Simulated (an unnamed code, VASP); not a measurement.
# HfSeS: VASP beside the unnamed code, part 2 of 2

Aim: how closely do two programs agree when they are given the same cell, functional and k mesh? The cell is taken from a series of runs on this material, whose earlier steps may have relaxed, scaled, displaced or heated it; both programs get it as it stands.

VASP 6.6.1 and the unnamed code.

So far: Starting point; VASP: zone-centre phonons, LDA, pair 1.

**3. The unnamed code: zone-centre phonons, LDA, pair 1**

Level of this step: the unnamed code beside VASP: Kohn-Sham DFT, plane waves, LDA (unnamed code).

The unnamed code runs on its PAW soft_1 files.

The same cell, functional (in two slightly different forms), mesh and smearing now go to the unnamed code, which takes its cutoff from its data sets.

File input.yaml:

```yaml
crystal:
  lattice:
    - [3.6190735974, 0.0, 0.0]
    - [-1.8095367987, 3.0401833834, 0.0]
    - [0.0, 0.0, 30.0]
  atoms:
    - { symbol: Hf, position: [-0.0006607428, -0.0013214856, 0.3347444788] }
    - { symbol: S, position: [0.3363787365, 0.672757473, 0.3816915666] }
    - { symbol: Se, position: [0.6642820064, 0.3285640128, 0.2802306212] }
  periodic: [true, true, false]
kpoints:
  mp_grid: { grid: [12, 12, 1] }
hamiltonian:
  xc: lda
  pseudopotentials: { kind: paw, paw: { folder: soft_1 }, xc_functional: pbe }
scf:
  occupations: { method: gaussian, width: 0.02 }
output:
  eigenvalues: true
phonons:
  method: dfpt
```

Command:

```bash
> dft run input.yaml --threads 8 --pin off --max-ram 16384MiB --backend cpu --events-out ev --progress --plain --runs-dir out
```

Numbers of over 12 decimals in the logs are rounded to 6 here.

What it wrote:

```text
zone centre: on kpoints.mp_grid the ground state, and the responses unless they are solved on pairs of k-points, stand on 43 of the mesh's 144 k-points, reduced under 2 symmetry operations, with k and −k counted as one. Each operation leaves every solved displacement unchanged or reverses it
Engine: dft, aarch64-unknown-linux-gnu
Pseudopotentials: kind: paw
Pseudopotential: Hf, paw, valence charge 26, recommended cutoff 420 eV (normal), soft_1/Hf.paw
Pseudopotential: S, paw, valence charge 6, recommended cutoff 420 eV (normal), soft_1/S.paw
Pseudopotential: Se, paw, valence charge 16, recommended cutoff 420 eV (normal), soft_1/Se.paw
Functional definition: SPW92
  exchange = slater_x
  correlation = pw_c
Crystal: 3 atoms, lattice volume = 330.079 Å³
Basis set: ecut = 420 eV, 6389 PW (Γ), exchange–correlation on 60×60×432 points (8 copies of the dense FFT grid, shifted against one another)
Bands: 29, of which v1, the nominal top of the filled ones, is band 24 counted from 1 (23 counted from 0)
Symmetry: 2 space group operations
k-points: 43 of 144 (time reversal used)
Non-local potential: Hf, projectors of the file, l = 0: 3, l = 1: 2, l = 2: 2, l = 3: 3
Non-local potential: S, projectors of the file, l = 0: 2, l = 1: 2, l = 2: 1
Non-local potential: Se, projectors of the file, l = 0: 2, l = 1: 2, l = 2: 3, l = 3: 1
PAW form: soft (Blöchl's): semilocal exchange-correlation on the pseudo side does not see the compensation charge
PAW frozen core: Hf, regenerated for the run's functional, and the local potential with it (the file was generated under x = pbe(κ = 0.804, μ = 0.219515), c = pbe(β = 0.066725))
PAW frozen core: S, regenerated for the run's functional, and the local potential with it (the file was generated under x = pbe(κ = 0.804, μ = 0.219515), c = pbe(β = 0.066725))
PAW frozen core: Se, regenerated for the run's functional, and the local potential with it (the file was generated under x = pbe(κ = 0.804, μ = 0.219515), c = pbe(β = 0.066725))
PAW one-centre angular grid: Hf, 590 points (default); XC on 64 Gauss nodes
PAW one-centre angular grid: S, 110 points (default); XC on 64 Gauss nodes
PAW one-centre angular grid: Se, 590 points (default); XC on 64 Gauss nodes
Initial density: superposition of atomic densities (neutral atoms: chi_scale 0, normalization atom)
Initial wavefunctions: pseudopotential atomic-orbital guess
Functional: x = slater, c = lda
SCF iter   1: F=—  HF=-21735.169971 eV  |F-HF|=—  |Δ(HF+E_count)|=         —  Δρ=2.04e-2  dr2=2.03e0  ethr=3.10e-3  ⟨swp⟩=15.2  Hψ=8953  notcnv=0
preconditioner: auto → Resta (q_TF=auto, 1.978 Å⁻¹)  ε∞=1.9  [insulator: Δε(μ)=0.879 eV  Ē_g=11.939 eV  σ=0.020 eV  W_gap=1.00  n_scr=18 (ndim 8)  ℏωp=11.2 eV  f_vac=0.773  D(μ)=0.00/eV (n_scr^D=0)  ε∞_Penn≈1.9  vacuum switching on, ρ_ref=1.0e-2 e/Å³]
SCF iter   2: F=—  HF=-21734.544789 eV  |F-HF|=—  |Δ(HF+E_count)|=   6.25e-1  Δρ=7.59e-3  dr2=2.72e-1  ethr=3.10e-3  ⟨swp⟩=4.8  Hψ=3031  notcnv=0  defer=43
SCF iter   3: F=—  HF=-21734.498324 eV  |F-HF|=—  |Δ(HF+E_count)|=   4.65e-2  Δρ=4.33e-3  dr2=1.15e-1  ethr=5.67e-4  ⟨swp⟩=4.3  Hψ=2835  notcnv=0  defer=43
SCF iter   4: F=—  HF=-21734.479369 eV  |F-HF|=—  |Δ(HF+E_count)|=   1.90e-2  Δρ=1.86e-3  dr2=3.09e-2  ethr=2.40e-4  ⟨swp⟩=4.1  Hψ=2280  notcnv=0  defer=43
SCF iter   5: F=—  HF=-21734.480984 eV  |F-HF|=—  |Δ(HF+E_count)|=   1.61e-3  Δρ=1.33e-3  dr2=3.52e-2  ethr=6.43e-5  ⟨swp⟩=4.6  Hψ=2817  notcnv=0  defer=42
SCF iter   6: F=—  HF=-21734.477651 eV  |F-HF|=—  |Δ(HF+E_count)|=   3.33e-3  Δρ=5.39e-4  dr2=3.76e-3  ethr=6.43e-5  ⟨swp⟩=3.0  Hψ=1703  notcnv=0  defer=42
SCF iter   7: F=—  HF=-21734.477275 eV  |F-HF|=—  |Δ(HF+E_count)|=   3.76e-4  Δρ=1.20e-4  dr2=1.04e-4  ethr=7.84e-6  ⟨swp⟩=3.0  Hψ=2244  notcnv=0  defer=42
SCF iter   8: F=—  HF=-21734.477288 eV  |F-HF|=—  |Δ(HF+E_count)|=   1.22e-5  Δρ=4.75e-5  dr2=4.42e-6  ethr=2.17e-7  ⟨swp⟩=3.1  Hψ=2501  notcnv=0  defer=42
SCF iter   9: F=—  HF=-21734.477366 eV  |F-HF|=—  |Δ(HF+E_count)|=   7.83e-5  Δρ=1.93e-5  dr2=8.43e-7  ethr=9.21e-9  ⟨swp⟩=3.2  Hψ=2817  notcnv=0  defer=42
SCF iter  10: F=—  HF=-21734.477366 eV  |F-HF|=—  |Δ(HF+E_count)|=   3.00e-7  Δρ=6.74e-6  dr2=3.14e-7  ethr=1.76e-9  ⟨swp⟩=2.9  Hψ=2695  notcnv=0  defer=42
SCF iter  11: F=—  HF=-21734.477366 eV  |F-HF|=—  |Δ(HF+E_count)|=   5.68e-8  Δρ=1.51e-6  dr2=2.38e-8  ethr=6.53e-10  ⟨swp⟩=3.4  Hψ=2827  notcnv=0  defer=42
SCF iter  12: F=—  HF=-21734.477366 eV  |F-HF|=—  |Δ(HF+E_count)|=  4.51e-10  Δρ=8.68e-7  dr2=6.90e-9  ethr=4.95e-11  ⟨swp⟩=3.1  Hψ=2568  notcnv=0  defer=42
SCF iter  13: F=—  HF=-21734.477366 eV  |F-HF|=—  |Δ(HF+E_count)|=  8.04e-10  Δρ=3.34e-7  dr2=2.71e-10  ethr=1.44e-11  ⟨swp⟩=3.4  Hψ=2375  notcnv=0  defer=42
SCF iter  14: F=—  HF=-21734.477366 eV  |F-HF|=—  |Δ(HF+E_count)|=  3.93e-10  Δρ=9.82e-8  dr2=5.30e-11  ethr=1.00e-12  ⟨swp⟩=2.9  Hψ=2392  notcnv=0  defer=42
SCF iter  15: F=-21734.477366 eV  HF=-21734.477366 eV  |F-HF|=8.00e-11  |Δ(HF+E_count)|=  3.64e-12  Δρ=1.35e-8  dr2=7.33e-13  ethr=1.00e-12  ⟨swp⟩=21.1  Hψ=10974  notcnv=0
SCF 1 converged in 15 iterations: F = -21734.477366 eV  dr2 = 7.33e-13
  greatest PAW one-centre occupation: 1.000 electrons in one spin orbital (limit 2), on the Se atom at site 2 (counted from 0), in its partial waves of l = 2
DFPT response loops at Γ: preconditioner auto → none (the input reference at scf.mixing.eps_inf says where Resta's filter doesn't serve); β = 0.50; Broyden in place of MSR1
SCF converged after 15 iterations
Free energy (F): -21734.477366 eV
Harris-Foulkes:  -21734.477366 eV  (|F-HF|=8.00e-11)
Internal energy: -21734.477366 eV  (E = F + TS)
E sigma→0 (E₀):  -21734.477366 eV
Fermi energy:    -5.444999 eV
--- Per-component energies (eV) ---
  E_band       = -1310.121406
  E_kinetic    = 627.005592
  E_local      = -127706.552989  (includes V_loc(G=0)·N_el)
  E_nonlocal   = -240.288737
  E_hartree    = 63355.847397
  E_xc         = -438.050382
  E_vxc        = -429.387884  (∫ρ·V_xc dr)
  E_paw        = -10077.925016  (= ΣΔE_a)
  E_vpaw       = -272.591747  (= ΣTr[D̂ρ^β])
  E_aug_tail   = -0.000279  (compensation charges beyond the density's cutoff)
  E_ewald      = 52740.659402
  E_core_change = 4.827646  (= ΣΔE_core)
  E_smearing   = -0.000000  (= −TS)
  E_closure    = -0.000000  (closes the sum)
  Σ components = -21734.477366   (vs F -21734.477366, Δ=0.00e0)
--- Band table (eV; the first three rows and the last of 43) ---
  k-point 0: bands = [... 20 lower, -8.5882, -7.2956, -5.7308, -5.5389, -4.4007, -4.1286, -3.7864, -1.1500, ... 1 higher]
  k-point 1: bands = [... 20 lower, -8.7680, -7.0640, -6.2062, -6.0408, -4.1434, -4.0510, -3.5797, -1.0269, ... 1 higher]
  k-point 2: bands = [... 20 lower, -8.6872, -7.4880, -6.7204, -6.5225, -4.4007, -3.4627, -3.2142, -1.4104, ... 1 higher]
  k-point 42: bands = [... 20 lower, -9.0314, -8.5565, -8.2562, -7.4843, -3.7071, -3.2372, -2.2022, -1.0091, ... 1 higher]
--- Phonons (Γ-DFPT): 9 representative perturbations + reference, on 43 of 144 k-points (Σ response iterations 37) ---
  k mesh reduced under 2 symmetry operations, with k and −k counted as one. Each operation leaves every solved displacement unchanged or reverses it
  ASR residual: 3.573e-5 → 0.000e0 eV/Å²; symmetrization residual: 3.089e-6 eV/Å²
  ASR residual per site (eV/Å²): 1.41e-5 2.32e-5 3.57e-5
  Γ frequencies (cm⁻¹): 0.00 0.00 0.00 105.85 105.96 228.14 231.53 232.11 321.96
  non-analytic LO–TO correction: not included (Born effective charges unavailable; polar crystals: no LO–TO splitting at Γ)
```

Run time: 72 s. Hardware: 8 threads of Arm Neoverse V1, shared host; peak memory 1.8 GiB.

**4. Comparison**

Known differences besides the potentials themselves: the unnamed code cuts the interaction across the vacuum, VASP repeats the sheet without a dipole correction; the data sets hold 48 valence electrons in the unnamed code (on its PAW soft_1 files) and 22 in VASP; the cutoff is 420 eV in the unnamed code and 500 eV in VASP; VASP's log shows a relativistic correction to its local exchange, the unnamed code's none. Total energies have different zeros and are not compared.

Compared:

```
             quantity  unnamed  VASP  difference
optical mode 1 (cm⁻¹)   105.8  105.6     +0.20 %
optical mode 2 (cm⁻¹)   106.0  105.8     +0.15 %
optical mode 3 (cm⁻¹)   228.1  228.4     -0.12 %
optical mode 4 (cm⁻¹)   231.5  230.2     +0.58 %
optical mode 5 (cm⁻¹)   232.1  231.2     +0.41 %
optical mode 6 (cm⁻¹)   322.0  322.6     -0.19 %
```

Modes are paired by rising frequency, not by their patterns, so a pair may set unlike modes beside each other; they are those without the splitting of longitudinal modes. Where the cell holds vacuum, a pressure given here is an average over it and none of the material.

**5. VASP: zone-centre phonons, LDA, pair 2**

Second derivatives magnify differences that forces hide, and they need a tight electronic threshold.

File INCAR:

```
SYSTEM = HfSeS
PREC = Accurate
ENCUT = 500
EDIFF = 1E-08
NELM = 120
ISMEAR = 0
SIGMA = 0.01
LREAL = .FALSE.
ALGO = Normal
GGA = PW92
NBANDS = 17
LASPH = .TRUE.
LORBIT = 11
LWAVE = .FALSE.
LCHARG = .FALSE.
ISIF = 2
IBRION = 8
GGA_COMPAT = .FALSE.
EFERMI = MIDGAP
NELMDL = -8
KPAR = 2
```

File POSCAR:

```
HfSeS
1.0
    3.5828828614      0.0000000000      0.0000000000
   -1.7914414307      3.1028675768      0.0000000000
    0.0000000000      0.0000000000     30.0000000000
Hf S Se
1 1 1
Direct
    0.0000000000      0.0000000000      0.3347487827
    0.3333333333      0.6666666667      0.3814164110
    0.6666666667      0.3333333333      0.2805014729
```

File KPOINTS:

```
Automatic mesh
0
Gamma
12 12 1
0 0 0
```

Potentials, in the order of the species: Hf_pv, S and Se (LDA family, release 64).

Command:

```bash
> mpirun -np 2 vasp_std
```

What it wrote:

```text
[banner, memory and clock lines left out]
running    2 mpi-ranks, on    1 nodes
[...]
[... a notice as in an earlier step ...]

 LDA part: xc-table for (Slater(with rela. corr.)+PW92), standard interpolation
 POSCAR, INCAR and KPOINTS ok, starting setup
[...]
entering main loop
       N       E                     dE             d eps       ncg     rms          rms(c)
DAV:   1     0.109318581621E+03    0.10932E+03   -0.89712E+03   806   0.884E+02
DAV:   2    -0.110509632445E+02   -0.12037E+03   -0.11704E+03   888   0.165E+02
DAV:   3    -0.250569167124E+02   -0.14006E+02   -0.13955E+02   893   0.562E+01
DAV:   4    -0.252786504450E+02   -0.22173E+00   -0.22118E+00   931   0.870E+00
[...]
DAV:  29    -0.237877030650E+02   -0.86203E-07    0.12855E-10   686   0.609E-05    0.819E-05
DAV:  30    -0.237877031041E+02   -0.39098E-07    0.31743E-10   648   0.420E-05    0.321E-05
DAV:  31    -0.237877031112E+02   -0.71523E-08    0.45726E-10   616   0.188E-05
   1 F= -.23787703E+02 E0= -.23787703E+02  d E =-.751579-174
[...]
RMM:  12    -0.789167710852E-01   -0.21343E-07   -0.21375E-08  4909   0.546E-05    0.151E-05
RMM:  13    -0.789167945566E-01   -0.23471E-07   -0.13681E-08  4819   0.383E-05    0.629E-06
RMM:  14    -0.789168024072E-01   -0.78506E-08   -0.12705E-08  4396   0.320E-05    0.341E-06
 first order change of Fermi-energy   0.13863E+00
 force on displaced ion       3 direction 1 :  -3.803   0.000  -0.001
 Linear response progress:
  Degree of freedom:   6/  6
       N       E                     dE             d eps       ncg     rms          rms(c)
RMM:   1    -0.122288610353E+00   -0.12229E+00    0.71334E-02  1583   0.143E+00
RMM:   2    -0.122196517346E+00    0.92093E-04   -0.22456E-03  1134   0.239E-01    0.572E-01
RMM:   3    -0.122089445073E+00    0.10707E-03   -0.34325E-04  1137   0.836E-02    0.340E-01
RMM:   4    -0.122174492299E+00   -0.85047E-04   -0.13526E-04  1101   0.508E-02    0.359E-02
[...]
RMM:  13    -0.122129545550E+00   -0.22817E-06    0.82907E-08  1269   0.166E-04    0.330E-04
RMM:  14    -0.122129666754E+00   -0.12120E-06    0.69870E-08  1266   0.112E-04    0.168E-04
RMM:  15    -0.122129662130E+00    0.46231E-08    0.86917E-08  1267   0.832E-05    0.271E-05
 first order change of Fermi-energy  -0.71292E+00
 force on displaced ion       3 direction 3 :  -0.000   0.000 -10.839
 Linear response finished
```

Hardware: 2 MPI ranks of Intel Xeon 6975P-C (Granite Rapids), shared host.

OUTCAR, selected parts (step 5):

```text
  Total        0.6158370      0.6158370     -0.0952680     -0.0000000     -0.0000000     -0.0000000
  in kB        2.9584161      2.9584161     -0.4576576     -0.0000000     -0.0000000     -0.0000000
  external PRESSURE =       1.8197249 kB  Pullay stress =       0.0000000 kB

 POSITION                                       TOTAL-FORCE (eV/Angst)
 -----------------------------------------------------------------------------------
      0.00000      0.00000     10.04246         0.000000     -0.000000      0.023121
     -0.00000      2.06858     11.44249        -0.000000      0.000000     -0.039085
      1.79144      1.03429      8.41504         0.000000     -0.000000      0.015964
 -----------------------------------------------------------------------------------
    total drift:                                0.000000     -0.000000     -0.000400

[... 2 further parts left out ...]
```

**6. The unnamed code: zone-centre phonons, LDA, pair 2**

The same cell, functional (in two slightly different forms) and mesh now go to the unnamed code, which takes its cutoff from its data sets.

The cell is taken from a series of runs on this material, whose earlier steps may have relaxed, scaled, displaced or heated it; both programs get it as it stands.

input.yaml, the sections that differ from step 3:

```yaml
crystal:
  lattice:
    - [3.5828828614, 0.0, 0.0]
    - [-1.7914414307, 3.1028675768, 0.0]
    - [0.0, 0.0, 30.0]
  atoms:
    - { symbol: Hf, position: [0.0, 0.0, 0.3347487827] }
    - { symbol: S, position: [0.3333333333, 0.6666666667, 0.381416411] }
    - { symbol: Se, position: [0.6666666667, 0.3333333333, 0.2805014729] }
  periodic: [true, true, false]
scf:
  occupations: { method: fixed }
# kpoints, hamiltonian, output, phonons: as in step 3
```

Command:

```bash
> dft run input.yaml --threads 8 --pin off --max-ram 16384MiB --backend cpu --events-out ev --progress --plain --runs-dir out
```

What it wrote:

```text
[...]
Crystal: 3 atoms, lattice volume = 333.516 Å³
Basis set: ecut = 420 eV, 6443 PW (Γ), exchange–correlation on 48×48×432 points (8 copies of the dense FFT grid, shifted against one another)
Bands: 29, of which v1, the nominal top of the filled ones, is band 24 counted from 1 (23 counted from 0)
Symmetry: 6 space group operations
k-points: 43 of 144 (irreducible under 2 space group operations, time reversal used)
[...]
k-point 2: bands = [... 20 lower, -8.6271, -7.5947, -6.7557, -6.4230, -4.4963, -3.4115, -3.1643, -1.4753, ... 1 higher]
  k-point 42: bands = [... 20 lower, -9.0450, -8.4928, -8.2930, -7.4934, -3.7800, -3.2940, -2.0583, -1.0925, ... 1 higher]
[...]
ASR residual: 4.094e-5 → 0.000e0 eV/Å²; symmetrization residual: 9.263e-6 eV/Å²
  ASR residual per site (eV/Å²): 1.42e-5 4.09e-5 3.15e-5
  Γ frequencies (cm⁻¹): 0.00 0.00 0.00 108.17 108.17 226.27 231.82 231.82 318.70
[...]
[key lines of the parts left out:]
SCF converged after 14 iterations
Free energy (F): -21734.497003 eV
Fermi energy:    -5.691372 eV
```

The job ended after 51 s (8 threads of Arm Neoverse V1, shared host; peak memory 1.8 GiB).

**7. Differences**

What differs besides the data sets and the points named for the pairs above, as far as they apply: fixed occupations in the unnamed code, narrow Gaussian smearing in VASP; the data sets hold 48 valence electrons in the unnamed code (on its PAW soft_1 files) and 22 in VASP. Total energies have different zeros and are not compared.

Compared:

```
                  quantity  unnamed  VASP  difference
optical mode 1 to 2 (cm⁻¹)   108.2  108.2     +0.00 %
     optical mode 3 (cm⁻¹)   226.3  226.5     -0.11 %
optical mode 4 to 5 (cm⁻¹)   231.8  231.5     +0.15 %
     optical mode 6 (cm⁻¹)   318.7  319.2     -0.14 %
```

Modes are paired by rising frequency, not by their patterns, so a pair may set unlike modes beside each other; they are those without the splitting of longitudinal modes. Where the cell holds vacuum, a pressure given here is an average over it and none of the material.

**8. What came out**

```json
{
 "r.m.s. difference of the optical zone-centre modes, each program's sorted by frequency (zone-centre phonons, LDA, pair 1)": "0.73 cm⁻¹",
 "difference in optical mode 4 (zone-centre phonons, LDA, pair 1)": "+0.6 %",
 "r.m.s. difference of the optical zone-centre modes, each program's sorted by frequency (zone-centre phonons, LDA, pair 2)": "0.29 cm⁻¹"
}
```

In words: The r.m.s. difference of the optical zone-centre modes, each program's sorted by frequency is 0.73 cm⁻¹ (zone-centre phonons, LDA, pair 1). The data sets hold unlike numbers of valence electrons (48 in the unnamed code and 22 in VASP), so part of the differences may come from the potentials. Among the rows given in per cent, the largest difference of the zone-centre phonons, LDA, pair 1 pair is in optical mode 4, +0.6 %. How closely two codes agree says nothing of how well the functional describes the real material.

[Lines on the potential files, build, host, timing and source positions are cut from VASP's logs without a mark.]

[Logs are printed without paths, hosts, clocks, repeated set-up lines and the standing remarks that a program may print on its own settings, such as how far it seeks lower states.]

[Hosts, paths, dates, database ids (printed as entryN), source tags and the programs' standing remarks are cut or masked in the printed files.]

[VASP runs that did not converge can be left out without a line of their own.]
